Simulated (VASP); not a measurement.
Given:

```xyz
2
Lattice="0.0000 2.9660 2.9660 2.9660 0.0000 2.9660 2.9660 2.9660 0.0000" Properties=species:S:1:pos:R:3 pbc="T T T"
Yb     2.9660     2.9660     2.9660
Se     0.0000     0.0000     0.0000
```

The numbers are results of SCAN meta-GGA, VASP's PBE PAW potentials (set 64) (plane waves; VASP), not measurements. Settings: 400 eV cut-off, 7×7×7 Γ-centred mesh, Gaussian smearing of 0.050 eV, potentials Yb_2 Se.

The 4f electrons are frozen in the core of the lanthanide potential, as the full 4f¹⁴ shell of divalent Yb, which has no moment, so 4f levels, which can set the real gap, are missing. Energy and stress use the plane-wave basis of the starting cell.

Q: The ions, cell shape and volume are relaxed. Which structure does the run end with?

A: 
```xyz
2
Lattice="0.0000 2.9095 2.9095 2.9095 0.0000 2.9095 2.9095 2.9095 0.0000" Properties=species:S:1:pos:R:3 pbc="T T T"
Yb     2.9095     2.9095     2.9095
Se     5.8190     5.8190     5.8190
```
Space group Fm-3m (225), at a tolerance of 0.03 Å.

Q: How do energy and volume change from the first to the last step?

A: The energy (σ→0) changes by -13.8 meV/atom and the volume by -5.6 %, in 4 ionic steps.

The structure comes from a measured YbSe entry (Fm-3m) of the Crystallography Open Database, whose conditions weren't checked. This run relaxes it. Symmetry was kept, so distortions that lower it aren't found.
